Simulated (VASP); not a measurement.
# A VASP study of BaY (PW91): structure first, properties next, part 3 of 8

What structure does BaY take at this level, and what are its properties? The cell is invented: other elements were put on sites of a known structure type. It may not be a known or stable phase.

VASP 6.6.1, plane waves and PAW; the level of theory is named at each step.

Still holding for the runs below: The k-mesh is coarse for a metal.

So far. Step 2 (Rough relaxation of the start cell): It ends with a largest force of 0.037 eV/Å and a pressure of 0.04 GPa. Step 3 (Full relaxation (PW91)): It ends with a largest force of 0.003 eV/Å and a pressure of -0.01 GPa.

### 4. Second relaxation

Level of this step: PW91; plane waves and PAW (Ba_sv, Y_sv); invented cell (VASP).

The basis stayed that of the start cell while the cell moved. A rerun from the cell reached resets it; the error of the finite cutoff stays.

File INCAR:

```
SYSTEM = BaY
PREC = Accurate
ENCUT = 400
EDIFF = 1E-06
NELM = 100
ISMEAR = 1
SIGMA = 0.2
LREAL = .FALSE.
ALGO = Normal
GGA = 91
NBANDS = 27
LORBIT = 11
LWAVE = .FALSE.
LCHARG = .FALSE.
KPAR = 2
IBRION = 2
NSW = 60
ISIF = 3
EDIFFG = -0.01
```

File POSCAR:

```
BaY
1.0
    5.4572138773      0.0000000000      0.0000000000
    0.0000000000      5.4572138773      0.0000000000
    0.0000000000      0.0000000000      5.7319970692
Ba Y
2 2
Direct
    0.5000000000      0.0000000000      0.4995906171
    0.0000000000      0.5000000000      0.5004093829
    0.0000000000      0.0000000000      0.0000000000
    0.5000000000      0.5000000000      0.0000000000
```

File KPOINTS:

```
Automatic mesh
0
Gamma
5 5 5
0 0 0
```

PAW data sets: Ba_sv and Y_sv (PBE family, release 64).

Started as:

```
$ mpirun -np 2 vasp_std
```

What it wrote:

```text
[... set-up lines as in an earlier step ...]
 entering main loop
       N       E                     dE             d eps       ncg     rms          rms(c)
DAV:   1     0.242436227811E+03    0.24244E+03   -0.17198E+04   972   0.114E+03
DAV:   2     0.552881061190E+00   -0.24188E+03   -0.23825E+03  1384   0.268E+02
DAV:   3    -0.165296379814E+02   -0.17083E+02   -0.16690E+02  1493   0.558E+01
DAV:   4    -0.173317117389E+02   -0.80207E+00   -0.79474E+00  1488   0.105E+01
DAV:   5    -0.173480759822E+02   -0.16364E-01   -0.16334E-01  1397   0.148E+00    0.209E+01
DAV:   6    -0.154421084090E+02    0.19060E+01   -0.87904E+00  1199   0.661E+00    0.152E+01
DAV:   7    -0.154367825705E+02    0.53258E-02   -0.12408E+00  1392   0.318E+00    0.741E+00
DAV:   8    -0.154492295596E+02   -0.12447E-01   -0.16189E-01  1369   0.170E+00    0.110E+00
DAV:   9    -0.154484603545E+02    0.76921E-03   -0.25862E-02  1296   0.502E-01    0.341E-01
DAV:  10    -0.154475608218E+02    0.89953E-03   -0.42004E-03  1198   0.272E-01    0.144E-01
DAV:  11    -0.154475684875E+02   -0.76657E-05   -0.67592E-04  1312   0.116E-01    0.450E-02
DAV:  12    -0.154475660518E+02    0.24357E-05   -0.40656E-05  1364   0.289E-02    0.160E-02
DAV:  13    -0.154475678950E+02   -0.18432E-05   -0.22490E-06  1016   0.636E-03    0.116E-02
DAV:  14    -0.154475666307E+02    0.12643E-05   -0.40695E-06   935   0.861E-03    0.230E-03
DAV:  15    -0.154475663846E+02    0.24610E-06   -0.32541E-07   606   0.352E-03
   1 F= -.15447566E+02 E0= -.15447923E+02  d E =-.154476E+02
 curvature:   0.00 expect dE= 0.000E+00 dE for cont linesearch  0.000E+00
 trial: gam= 0.00000 g(F)=  0.140E-05 g(S)=  0.416E-05 ort = 0.000E+00 (trialstep = 0.100E+01)
 search vector abs. value=  0.556E-05
 reached required accuracy - stopping structural energy minimisation
```

Run time: 56 s. Hardware: 2 MPI ranks of AMD EPYC 7R43, shared host; peak memory 0.43 GiB.

OUTCAR, selected parts (step 4):

```text
  LATTYP: Found a simple tetragonal cell.
 ALAT       =     5.4572138773
 C/A-ratio  =     1.0503522856

 Found     18 irreducible k-points:

   ENCUT  =  400.0 eV  29.40 Ry    5.42 a.u.   8.90  8.90  9.35*2*pi/ulx,y,z

   NELECT =      42.0000    total number of electrons

 E-fermi :   2.5123

 k-point     1 :       0.0000    0.0000    0.0000
  band No.  band energies     occupation
    ...
     19       1.2698      2.00000
     20       1.4323      2.00000
     21       1.8897      2.00010
     22       1.8897      2.00010
     23       1.9776      2.00103
     24       4.1589     -0.00000
     25       4.2238     -0.00000
     26       4.2238     -0.00000
     27       4.7211     -0.00000

 k-point     2 :       0.2000    0.0000    0.0000
  band No.  band energies     occupation
    ...
     19       1.5368      2.00000
     20       1.5562      2.00000
     21       2.0459      2.00475
     22       2.0730      2.00805
     23       2.1781      2.03968
     24       3.8845     -0.00000
     25       4.2103     -0.00000
     26       4.2277     -0.00000
     27       4.3377     -0.00000

  Total       -0.0130679     -0.0130679     -0.0018908      0.0000000      0.0000000     -0.0000000
  in kB       -0.1226503     -0.1226503     -0.0177467      0.0000000      0.0000000     -0.0000000
  external PRESSURE =      -0.0876824 kB  Pullay stress =       0.0000000 kB

  energy-cutoff  :      400.00
  volume of cell :      170.71
      direct lattice vectors                 reciprocal lattice vectors
     5.457213877  0.000000000  0.000000000     0.183243689  0.000000000  0.000000000
     0.000000000  5.457213877  0.000000000     0.000000000  0.183243689  0.000000000
     0.000000000  0.000000000  5.731997069     0.000000000  0.000000000  0.174459266

 POSITION                                       TOTAL-FORCE (eV/Angst)
 -----------------------------------------------------------------------------------
      2.72861      0.00000      2.86365        -0.000000     -0.000000      0.003806
      0.00000      2.72861      2.86835        -0.000000      0.000000     -0.003806
      0.00000      0.00000      0.00000        -0.000000      0.000000      0.000000
      2.72861      2.72861      0.00000         0.000000     -0.000000      0.000000
 -----------------------------------------------------------------------------------
    total drift:                                0.000000      0.000000      0.000000

  FREE ENERGIE OF THE ION-ELECTRON SYSTEM (eV)
  ---------------------------------------------------
  free  energy   TOTEN  =       -15.4475663846 eV

  energy  without entropy=      -15.4486362624  energy(sigma->0) =      -15.44792301

[... 7 parts as in an earlier step ...]

[... 6 further parts left out ...]
```

Little changed from the start: no atom moved by 0.005 Å and no cell edge by 0.1 %.

Numbers from this step:

```yaml
pressure: -0.008768 GPa
scf_cycles_over_all_ionic_steps: 15
```

It ends with a largest force of 0.004 eV/Å and a pressure of -0.01 GPa. The volume moved by under 0.01 %: the run met its threshold at the first step.

### 5. Density, ELF and potential (PW91)

The relaxed cell gets a fresh self-consistent run, on a basis set for its own volume, to fix the density and to check the remaining stress.

INCAR: that of step 4 with these lines changed.

```diff
@@ -13,7 +13,5 @@
 LWAVE = .FALSE.
-LCHARG = .FALSE.
-KPAR = 2
-IBRION = 2
-NSW = 60
-ISIF = 3
-EDIFFG = -0.01
+LCHARG = .TRUE.
+ISIF = 2
+LELF = .TRUE.
+LVHAR = .TRUE.
```

POSCAR is that of step 4.

KPOINTS is that of step 4.

Started as:

```
$ mpirun -np 2 vasp_std
```

What it wrote:

```text
[banner, memory and clock lines left out]
running    2 mpi-ranks, on    1 nodes
 distrk:  each k-point on    2 cores,    1 groups
 distr:  one band on    1 cores,    2 groups

 POSCAR found type information on POSCAR BaY
 POSCAR found :  2 types and       4 ions
 [... a notice as in an earlier step ...]

 LDA part: xc-table for (Slater(with rela. corr.)+CA(PZ))
 , standard interpolation
|                                                                             |
|           W    W    AA    RRRRR   N    N  II  N    N   GGGG   !!!           |
|           W    W   A  A   R    R  NN   N  II  NN   N  G    G  !!!           |
|           W    W  A    A  R    R  N N  N  II  N N  N  G       !!!           |
|           W WW W  AAAAAA  RRRRR   N  N N  II  N  N N  G  GGG   !            |
|           WW  WW  A    A  R   R   N   NN  II  N   NN  G    G                |
|           W    W  A    A  R    R  N    N  II  N    N   GGGG   !!!           |
|                                                                             |
|     The number of bands has been changed from the values supplied in        |
|     The orbitals not found in the WAVECAR file will be initialized with     |
|     random numbers, which is usually adequate. For correlated               |
|     calculations, however, you should redo the groundstate calculation.     |
|     I found NBANDS = 27. Now, NBANDS = 28.                                  |
|                                                                             |

 POSCAR, INCAR and KPOINTS ok, starting setup
 FFT: planning ... GRIDC
 FFT: planning ... GRID_SOFT
 FFT: planning ... GRID
 WAVECAR not read
 entering main loop
       N       E                     dE             d eps       ncg     rms          rms(c)
DAV:   1     0.237475126278E+03    0.23748E+03   -0.16992E+04  1016   0.110E+03
DAV:   2    -0.433240880011E-02   -0.23748E+03   -0.23292E+03  1432   0.258E+02
DAV:   3    -0.165203131881E+02   -0.16516E+02   -0.16051E+02  1500   0.536E+01
DAV:   4    -0.173311751596E+02   -0.81086E+00   -0.80718E+00  1552   0.100E+01
DAV:   5    -0.173479636884E+02   -0.16789E-01   -0.16776E-01  1348   0.137E+00    0.209E+01
DAV:   6    -0.154485785658E+02    0.18994E+01   -0.76786E+00  1260   0.638E+00    0.151E+01
DAV:   7    -0.154354590220E+02    0.13120E-01   -0.11211E+00  1432   0.301E+00    0.750E+00
DAV:   8    -0.154488680642E+02   -0.13409E-01   -0.13890E-01  1320   0.162E+00    0.953E-01
DAV:   9    -0.154482051009E+02    0.66296E-03   -0.17948E-02  1336   0.446E-01    0.338E-01
DAV:  10    -0.154475821612E+02    0.62294E-03   -0.27507E-03  1280   0.235E-01    0.137E-01
DAV:  11    -0.154475663212E+02    0.15840E-04   -0.63804E-04  1308   0.112E-01    0.355E-02
DAV:  12    -0.154475669655E+02   -0.64432E-06   -0.36371E-05  1488   0.230E-02    0.216E-02
DAV:  13    -0.154475669420E+02    0.23563E-07   -0.51131E-06  1260   0.119E-02
   1 F= -.15447567E+02 E0= -.15447924E+02  d E =0.107051E-02
```

It took 57 s on 2 MPI ranks; peak memory 0.32 GiB.

From OUTCAR (step 5):

```text
   k-points           NKPTS =     18   k-points in BZ     NKDIM =     18   number of bands    NBANDS=     28

   NELECT =      42.0000    total number of electrons

 E-fermi :   2.5123

 k-point     1 :       0.0000    0.0000    0.0000
  band No.  band energies     occupation
    ...
     19       1.2698      2.00000
     20       1.4323      2.00000
     21       1.8897      2.00010
     22       1.8897      2.00010
     23       1.9776      2.00103
     24       4.1589     -0.00000
     25       4.2239     -0.00000
     26       4.2239     -0.00000
     27       4.7211     -0.00000
     28       4.8569     -0.00000

  Total       -0.0270545     -0.0270545     -0.0165654      0.0000000     -0.0000000     -0.0000000
  in kB       -0.2539235     -0.2539235     -0.1554768      0.0000000     -0.0000000     -0.0000000
  external PRESSURE =      -0.2211079 kB  Pullay stress =       0.0000000 kB

 POSITION                                       TOTAL-FORCE (eV/Angst)
 -----------------------------------------------------------------------------------
      2.72861      0.00000      2.86365        -0.000000      0.000000      0.003809
      0.00000      2.72861      2.86835         0.000000      0.000000     -0.003809
      0.00000      0.00000      0.00000         0.000000      0.000000      0.000000
      2.72861      2.72861      0.00000         0.000000     -0.000000      0.000000
 -----------------------------------------------------------------------------------
    total drift:                                0.000000      0.000000      0.000000

  FREE ENERGIE OF THE ION-ELECTRON SYSTEM (eV)
  ---------------------------------------------------
  free  energy   TOTEN  =       -15.4475669420 eV

  energy  without entropy=      -15.4486374558  energy(sigma->0) =      -15.44792378

[... 9 parts as in an earlier step ...]

[... 7 further parts left out ...]
```

Numbers from this step:

```yaml
scf_cycles: 13
bands: 28
pressure: -0.02211 GPa
```

Valence electrons inside each PAW sphere by angular momentum. Sphere charges, by row:

```csv
atom,s (e),p (e),d (e),f (e),tot (e)
Ba1,2.074,5.51,0.443,0,8.028
Ba2,2.074,5.51,0.443,0,8.028
Y3,2.293,6.107,0.842,0.003,9.245
Y4,2.293,6.107,0.842,0.003,9.245
```

Electrostatic potential energy in the ac plane at fractional y = 0.000, with atoms of Ba and Y within 0.2 Å of it. With pseudopotentials it is smooth inside the atoms' cores, unlike the true potential.

Values in eV, 15 rows by 15 columns, each cell a mean:
```
-23 -21 -15  -7  -1   2   3   3   3   3   1  -3 -11 -18 -22
-19 -16 -11  -4   0   2   3   3   3   3   1  -1  -7 -14 -18
-11  -9  -5  -1   1   1   1   1   1   1   1   0  -2  -7 -10
 -3  -2   0   0   0  -1  -2  -3  -3  -1   0   1   0  -1  -2
  1   1   1   1  -2  -5  -9 -11 -10  -7  -3   0   1   1   1
  3   3   2   0  -5 -11 -16 -20 -19 -14  -8  -2   1   2   3
  3   3   2  -1  -7 -15 -22 -24 -24 -19 -11  -4   0   2   3
  3   3   2  -2  -8 -16 -23 -24 -24 -20 -12  -5   0   2   3
  3   3   2  -1  -6 -13 -20 -23 -22 -17 -10  -3   1   2   3
  2   2   2   0  -3  -8 -12 -15 -14 -10  -6  -1   1   2   2
  0   0   1   1   0  -3  -5  -7  -6  -4  -1   0   1   0   0
 -6  -5  -2   0   1   1   0  -1   0   0   1   0  -1  -3  -6
-15 -13  -8  -2   1   2   2   2   2   2   1  -1  -5 -11 -14
-21 -19 -13  -6   0   2   3   3   3   3   1  -2  -9 -16 -21
-24 -22 -16  -8  -1   2   3   3   3   3   1  -3 -12 -19 -23
```
Columns run along a (5.5 Å; values clipped at the 3rd and 97th percentile), rows up along c (5.7 Å). Atoms in or near the plane, at fractional coordinates: Ba at (0.50, 0.50), Y at (0.00, 0.00).

Valence density in the ac plane at fractional y = 0.000, with atoms of Ba and Y within 0.2 Å of it. It is the smooth field of the valence electrons, not physical close to the nuclei.

Ten steps, logarithmic in the rise over the least value, from '_' (0.1 e/Å³) to '@' (5.0 e/Å³), each cell a mean:
```
@@%%**--..____________..==##@@
##**==::______________..--++##
==--::..________________..--==
....______..::::::..______....
________..--==++++==::..______
______..--++**##****==::______
______..==**##******++--______
______..==****++**##++--______
______..--**##**##**++::______
________::==******++--..______
..______..::--==--::..________
--::..______......______....::
**++--..________________::==**
@@%%++::______________..==##%%
@@@@**--..____________::++%%@@
```
Columns run along a (5.5 Å), rows up along c (5.7 Å). Atoms in or near the plane, at fractional coordinates: Ba at (0.50, 0.50), Y at (0.00, 0.00).

ELF in the ac plane at fractional y = 0.000, with atoms of Ba and Y within 0.2 Å of it. It is the smooth field of the valence electrons, not physical close to the nuclei.

Values, 15 rows by 15 columns, each cell a mean:
```
0.76 0.71 0.52 0.19 0.16 0.37 0.51 0.53 0.52 0.46 0.27 0.13 0.33 0.64 0.75
0.66 0.57 0.33 0.13 0.19 0.33 0.35 0.33 0.34 0.35 0.27 0.14 0.19 0.46 0.63
0.34 0.25 0.13 0.14 0.20 0.19 0.15 0.13 0.14 0.17 0.20 0.17 0.12 0.18 0.30
0.16 0.16 0.19 0.19 0.15 0.14 0.21 0.28 0.26 0.18 0.14 0.17 0.20 0.17 0.16
0.40 0.38 0.29 0.17 0.18 0.41 0.66 0.75 0.72 0.56 0.28 0.15 0.22 0.35 0.40
0.60 0.50 0.27 0.16 0.38 0.75 0.85 0.84 0.85 0.83 0.60 0.23 0.18 0.39 0.57
0.64 0.49 0.23 0.20 0.58 0.85 0.82 0.69 0.75 0.85 0.77 0.36 0.16 0.34 0.58
0.64 0.48 0.22 0.21 0.61 0.85 0.79 0.60 0.69 0.85 0.80 0.40 0.16 0.33 0.58
0.63 0.50 0.25 0.18 0.50 0.82 0.85 0.79 0.82 0.86 0.71 0.30 0.17 0.36 0.58
0.52 0.47 0.30 0.16 0.27 0.61 0.80 0.84 0.83 0.74 0.44 0.18 0.20 0.39 0.51
0.25 0.26 0.25 0.19 0.14 0.23 0.42 0.53 0.50 0.33 0.17 0.15 0.22 0.26 0.25
0.19 0.15 0.13 0.17 0.17 0.14 0.13 0.14 0.14 0.13 0.16 0.18 0.15 0.13 0.17
0.53 0.43 0.21 0.12 0.20 0.27 0.24 0.21 0.22 0.26 0.25 0.15 0.13 0.31 0.50
0.73 0.67 0.45 0.16 0.17 0.36 0.45 0.45 0.45 0.42 0.27 0.13 0.27 0.58 0.71
0.78 0.74 0.56 0.22 0.15 0.38 0.53 0.56 0.56 0.48 0.26 0.13 0.37 0.67 0.77
```
Columns run along a (5.5 Å), rows up along c (5.7 Å). Atoms in or near the plane, at fractional coordinates: Ba at (0.50, 0.50), Y at (0.00, 0.00).

In this run the pressure is -0.02 GPa, small enough to go on.

(Continued in part 4 of 8.)

[Lines on the potential files, build, host, timing and source positions are cut from VASP's logs without a mark.]

[Logs are printed without paths, hosts, clocks, repeated set-up lines and the standing remarks that a program may print on its own settings, such as how far it seeks lower states.]

[Hosts, paths, dates, database ids (printed as entryN), source tags and the programs' standing remarks are cut or masked in the printed files.]

[A measured line is paired with the nearest computed mode of its activity, which favours agreement.]

[In band tables of VASP the shares of atoms and orbitals are scaled to a sum of 1 inside the atoms' spheres.]
